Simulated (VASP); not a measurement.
SnSe2 (space group P-3m1): the measured cell of entry 1548807 of the Crystallography Open Database is

```yaml
crystal:
  lattice:
    - [3.81100, 0.00000, 0.00000]
    - [-1.90550, 3.30042, 0.00000]
    - [0.00000, 0.00000, 6.13600]
  atoms:
    - { symbol: Sn, position: [0.00000, 0.00000, 0.00000] }
    - { symbol: Se, position: [0.33333, 0.66667, 0.24900] }
    - { symbol: Se, position: [0.66667, 0.33333, 0.75100] }
```

All values below come from r2SCAN+rVV10, VASP's PBE PAW potentials (set 64) (plane waves; VASP). Numerical set-up: 400 eV cut-off, 8×8×4 Γ-centred mesh, tetrahedra with Blöchl corrections, potentials Sn_d Se.

The calculation is for a static lattice at zero pressure; the measurement, whose temperature isn't given here, holds thermal and zero-point expansion. The entry's conditions were not checked, so it may have been measured under pressure.

**Question.** How far does the relaxed conventional cell lie from the measured one?

**Answer.** 
```json
[
 {"": "a (Å)", "measured": "3.811", "computed": "3.834", "difference": "+0.6 %"},
 {"": "c (Å)", "measured": "6.136", "computed": "6.248", "difference": "+1.8 %"},
 {"": "V (Å³/atom)", "measured": "25.73", "computed": "26.51", "difference": "+3.0 %"}
]
```

The structure comes from a measured SnSe2 entry (P-3m1) of the Crystallography Open Database, whose conditions weren't checked. It was relaxed first. Symmetry was kept, so distortions that lower it aren't found.
